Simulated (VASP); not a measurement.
## AgF in VASP 6.6.1, single-point calculation

INCAR

```
GGA = PE
NBANDS = 16
NELM = 120
PREC = Accurate
LREAL = .FALSE.
LWAVE = .FALSE.
EDIFF = 1E-7
ISIF = 2
ISMEAR = -1
IBRION = -1
ENCUT = 520
NSW = 0
SIGMA = 0.02
LASPH = .TRUE.
LCHARG = .FALSE.
```

KPOINTS

```
KPOINTS created by Atomic Simulation Environment
0
Monkhorst-Pack
8 8 8
0 0 0
```

POSCAR

```
Ag F
 1.0000000000000000
     0.0000000000000000    2.8078905514999999    2.3239376654999999
     2.8078905514999999    0.0000000000000000    2.3239376654999999
     2.8078905514999999    2.8078905514999999    0.0000000000000000
 Ag  F
   1   1
Cartesian
  0.0000000000000000  0.0000000000000000  0.0000000000000000
  1.4039452757499999  1.4039452757499999  1.1619688327500000
```

The recommended PBE PAW datasets give the neutral cell 18 valence electrons.

Command

```
mpirun -np 1 vasp_std
```

OSZICAR

```
N       E                     dE             d eps       ncg     rms          rms(c)
DAV:   1     0.999744977981E+02    0.99974E+02   -0.94597E+03  4680   0.105E+03
DAV:   2    -0.440344066529E+01   -0.10438E+03   -0.96245E+02  5416   0.248E+02
DAV:   3    -0.714903764599E+01   -0.27456E+01   -0.27404E+01  5456   0.423E+01
DAV:   4    -0.716054348248E+01   -0.11506E-01   -0.11506E-01  5776   0.288E+00
DAV:   5    -0.716063224737E+01   -0.88765E-04   -0.88765E-04  5776   0.257E-01    0.674E+00
DAV:   6    -0.630941000807E+01    0.85122E+00   -0.22999E+00  5256   0.175E+01    0.425E+00
DAV:   7    -0.627764453827E+01    0.31765E-01   -0.16666E-01  4624   0.510E+00    0.267E+00
DAV:   8    -0.626796172677E+01    0.96828E-02   -0.65115E-02  5080   0.242E+00    0.586E-01
DAV:   9    -0.626643474880E+01    0.15270E-02   -0.44508E-03  5912   0.652E-01    0.766E-02
DAV:  10    -0.626676458034E+01   -0.32983E-03   -0.28997E-04  4912   0.176E-01    0.498E-02
DAV:  11    -0.626676444892E+01    0.13142E-06   -0.17363E-05  6064   0.437E-02    0.136E-02
DAV:  12    -0.626676479574E+01   -0.34682E-06   -0.52176E-06  4920   0.194E-02    0.196E-03
DAV:  13    -0.626676479439E+01    0.13513E-08   -0.31501E-07  5856   0.565E-03
   1 F= -.62667648E+01 E0= -.62667185E+01  d E =-.925426E-04
```

From OUTCAR

```
k-points           NKPTS =    144   k-points in BZ     NKDIM =    144   number of bands    NBANDS=     16

   NELECT =      18.0000    total number of electrons

   dimension x,y,z NGX =    28 NGY =   28 NGZ =   30
   dimension x,y,z NGXF=    56 NGYF=   56 NGZF=   60

  energy-cutoff  :      520.00
  volume of cell :       36.65
      direct lattice vectors                 reciprocal lattice vectors
     0.000000000  2.807890551  2.323937665    -0.178069619  0.178069619  0.215152070
     2.807890551  0.000000000  2.323937665     0.178069619 -0.178069619  0.215152070
     2.807890551  2.807890551  0.000000000     0.178069619  0.178069619 -0.215152070

 k-points in reciprocal lattice and weights: KPOINTS created by Atomic Simulation Env
   0.06250000  0.06250000  0.06250000       0.004
   0.18750000  0.06250000  0.06250000       0.008
   0.31250000  0.06250000  0.06250000       0.008
   0.43750000  0.06250000  0.06250000       0.008
  -0.43750000  0.06250000  0.06250000       0.008
  -0.31250000  0.06250000  0.06250000       0.008
  -0.18750000  0.06250000  0.06250000       0.008
  -0.06250000  0.06250000  0.06250000       0.008
   ...

 E-fermi :   1.7612

 k-point     1 :       0.0625    0.0625    0.0625
  band No.  band energies     occupation
      1     -20.4888      2.00000
      2      -2.8978      2.00000
      3      -2.8821      2.00000
      4      -2.6991      2.00000
      5       0.0267      2.00000
      6       0.2604      2.00000
      7       1.3442      2.00000
      8       1.4320      2.00000
      9       1.6376      1.99586
     10       1.8154      0.12452
     11      14.5909      0.00000
     12      15.1484      0.00000
     13      15.1808      0.00000
     14      18.2846      0.00000
     15      18.7288      0.00000
     16      19.8609      0.00000

 k-point     2 :       0.1875    0.0625    0.0625
  band No.  band energies     occupation
      1     -20.4746      2.00000
      2      -2.9544      2.00000
      3      -2.8661      2.00000
      4      -2.6817      2.00000
      5       0.0532      2.00000
      6       0.2482      2.00000
      7       1.1353      2.00000
      8       1.3570      2.00000
      9       1.6494      1.99253
     10       2.4134      0.00000
     11      12.8745      0.00000
     12      14.3394      0.00000
     13      15.3948      0.00000
     14      17.8379      0.00000
     15      19.0653      0.00000
     16      20.1142      0.00000

 k-point     3 :       0.3125    0.0625    0.0625
  band No.  band energies     occupation
      1     -20.4482      2.00000
      2      -3.0099      2.00000
      3      -2.8439      2.00000
      4      -2.5882      2.00000
      5       0.1301      2.00000
      6       0.2390      2.00000
      7       0.7083      2.00000
      8       1.2760      2.00000
      9       1.5349      1.99998
     10       3.6493      0.00000
     11      10.5176      0.00000
     12      13.6214      0.00000
     13      15.4559      0.00000
     14      17.6089      0.00000
     15      18.6342      0.00000
     16      20.2168      0.00000

 ...

  Total        1.0398834      1.0398834      0.6213358      0.0000000      0.0000000      0.0000000
  in kB       45.4653361     45.4653361     27.1657791      0.0000000      0.0000000      0.0000000
  external PRESSURE =      39.3654838 kB  Pullay stress =       0.0000000 kB

 POSITION                                       TOTAL-FORCE (eV/Angst)
 -----------------------------------------------------------------------------------
      0.00000      0.00000      0.00000        -0.000000     -0.000000      0.000000
      1.40395      1.40395      1.16197         0.000000      0.000000      0.000000
 -----------------------------------------------------------------------------------
    total drift:                               -0.000003     -0.000003     -0.000007

  FREE ENERGIE OF THE ION-ELECTRON SYSTEM (eV)
  ---------------------------------------------------
  free  energy   TOTEN  =        -6.2667647944 eV

  energy  without entropy=       -6.2666722518  energy(sigma->0) =       -6.26671852
```

It converged. Results: gap between bands v and c on the k mesh 0.13 eV; least direct gap on the k mesh 0.18 eV; pressure 3.9 GPa. Band v is the last that the valence electrons fill when counted band by band, and c is the next.

The shifted mesh misses Γ, so a band edge there is missed.

On sound settings PBE gives a gap of 0.02 eV on its mesh and a pressure of 3.9 GPa for the intended cell.

The run took about 65 s on one core of a shared host (Intel Xeon Platinum 8488C) and held 0.22 GiB at most.
